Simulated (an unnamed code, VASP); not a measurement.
**MoSeS: VASP beside the unnamed code**

Contents of INCAR:

```
SYSTEM = MoSeS
PREC     = Accurate       ! precision mode
ENCUT    = 520            ! plane-wave cutoff, eV
EDIFF    = 1E-6           ! SCF threshold, eV
ISMEAR   = 0              ! smearing method
SIGMA    = 0.04           ! smearing width, eV
LREAL    = .FALSE.        ! projectors in reciprocal space
LASPH    = .TRUE.         ! aspherical terms in the spheres
NELM     = 100            ! most SCF steps
ALGO     = Fast           ! electronic algorithm
ISIF     = 2              ! what is computed and relaxed
LWAVE    = .FALSE.        ! write WAVECAR
LCHARG   = .FALSE.        ! write CHGCAR
LDIPOL   = .TRUE.       
IDIPOL   = 3            
DIPOL    = 0.5 0.5 0.619
GGA      = PS             ! functional
IVDW     = 12             ! dispersion correction
NBANDS   = 20             ! bands
```

File KPOINTS:

```
Automatic mesh
0
G
  12 12 1
  0 0 0
```

Contents of POSCAR:

```
MoSeS
1.0
    3.1236310588      0.0000000000      0.0000000000
   -1.5618155294      2.7051438490      0.0000000000
    0.0000000000      0.0000000000     24.5400000000
S Mo Se
1 1 1
Direct
    0.0000000000      0.0000000000      0.5539709092
    0.3333333333      0.6666666667      0.6168509571
    0.0000000000      0.0000000000      0.6871364133
```

Input for the unnamed code:

```yaml
crystal:
  lattice:
    - [3.1236310588, 0.0, 0.0]
    - [-1.5618155294, 2.705143849, 0.0]
    - [0.0, 0.0, 24.54]
  atoms:
    - { symbol: S, position: [0.0, 0.0, 0.5539709092] }
    - { symbol: Mo, position: [0.3333333333, 0.6666666667, 0.6168509571] }
    - { symbol: Se, position: [0.0, 0.0, 0.6871364133] }
basis:
  ecutwfc: 420
kpoints:
  mp_grid: { grid: [12, 12, 1] }
hamiltonian:
  xc: pbesol
  dispersion: d3bj
scf:
  occupations: { method: gaussian, width: 0.04 }
  n_extra_bands: 7
  max_iter: 160
output:
  forces: true
  eigenvalues: true
  write_density: true
  write_potential: true
  elf: true
  volumetric_format: npy
efield:
  axis: 3
  dipole_correction: true
```

Alike in both runs: task single point; functional PBEsol; dispersion D3(BJ); k mesh 12 × 12 × 1; occupations gaussian, width 0.04 eV; no spin polarisation.

|  | VASP | unnamed code |
| --- | --- | --- |
| version | VASP 6.6.1 | unnamed code |
| potentials or method | VASP PAW PBE potentials, release 64 (S, Mo_sv, Se) | scalar-relativistic, plane waves, PAW |
| plane-wave cutoff (eV) | 520 | 420 |
| valence electrons in the cell | 26 | 36 |

The unnamed code gave:

```
gap on the k mesh at the Fermi level (eV) : 1.64
least direct gap on the mesh (eV)         : 2.00
rms of the force components (eV/Å)        : 0.054
```

Task: Which values does VASP return?

Result: gap on the k mesh at the Fermi level (eV): 1.64; least direct gap on the mesh (eV): 2.00; rms of the force components (eV/Å): 0.050.

Atom by atom the forces differ by 0.023 eV/Å (rms over components). The two sets of potentials don't hold the same shells in valence. The unnamed code warned: «xc_potential_rough_in_thin_density».

Caveats: the PAW data sets were made with another functional, which shifts forces and pressure a little (VASP). Expect the measured gap to be larger: semilocal functionals such as PBEsol lack the derivative discontinuity.

How long it took:

- unnamed code: 3.2 s of wall time on 2 threads of an AMD EPYC 9R45 (Zen 5), started by `dft run input.yaml --threads 2 --pin off --max-ram 5120MiB --backend cpu --events-out ev --progress --plain --runs-dir out`.

Each time is that of a single run on a shared host, so it is rough. A run may also have computed things that aren't shown. The unnamed code was a development build.
